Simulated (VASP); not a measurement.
An input for VASP 6.6.1 (Be):

The input INCAR:

```
SYSTEM = Be
PREC = Accurate
ENCUT = 520
EDIFF = 1E-6
ISMEAR = 0
SIGMA = 0.1
LREAL = .FALSE.
LASPH = .TRUE.
NELM = 80
ALGO = Normal
ISIF = 2
LWAVE = .FALSE.
LCHARG = .FALSE.
GGA = PE
NBANDS = 18
```

The input KPOINTS:

```
Automatic mesh
0
G
  6 6 6
  0 0 0
```

Contents of POSCAR:

```
Be
1.0
   -0.0000184030      3.1591253891      3.1592418781
    3.1591472506      0.0001140465      3.1591098434
    3.1591599039      3.1590056894      0.0001008346
Be
8
Direct
    0.0000018869      0.0000009883     -0.0000055092
   -0.0000002718      0.0000002912      0.5000039735
    0.0000019069      0.5000014177      0.9999973931
   -0.0000017463      0.4999969808      0.5000035488
    0.5000012444      0.0000016105      0.9999967855
    0.4999968525     -0.0000018960      0.5000041124
    0.5000004504      0.5000012309      0.9999953796
    0.4999996769      0.4999993766      0.5000043161
```

Potentials or basis: VASP PAW PBE potentials, release 64 (Be).

Run with:

```console
$ cat potpaw_PBE.64/Be/POTCAR > POTCAR
$ mpirun -np 1 vasp_std > vasp.out
```

What does the program do with it?

The run stopped without a result. It printed:

OUTCAR:

```text
SYSTEM = Be
   PREC = Accurate
   ENCUT = 520
   EDIFF = 1E-6
   ISMEAR = 0
   LREAL = .FALSE.
   LASPH = .TRUE.
   NELM = 80
   ISIF = 2
   GGA = PE
[... 94 lines left out ...]
|     E        R     R  R     R  O     O  R     R     ###     ###     ###     |
|     EEEEE    RRRRRR   RRRRRR   O     O  RRRRRR       #       #       #      |
|     E        R   R    R   R    O     O  R   R                               |
|     E        R    R   R    R   O     O  R    R      ###     ###     ###     |
|     EEEEEEE  R     R  R     R  OOOOOOO  R     R     ###     ###     ###     |
|                                                                             |
|     VERY BAD NEWS! internal error in subroutine POSMAP: symmetry            |
|     equivalent atom not found, you might try decreasing or increasing       |
|     SYMPREC by an order of magnitude. 3                                     |
|                                                                             |
|       ---->  I REFUSE TO CONTINUE WITH THIS SICK JOB ... BYE!!! <----       |
|                                                                             |
 -----------------------------------------------------------------------------
```

On the terminal:

```text
POSCAR found type information on POSCAR Be
 POSCAR found :  1 types and       8 ions
[... 19 lines left out ...]

1
```

The PBE single point behind this (8 atoms in its input) lasted 1 s of wall time on one MPI rank of Intel Xeon 6975P-C (Granite Rapids). The host was shared with other jobs, which can slow a run.
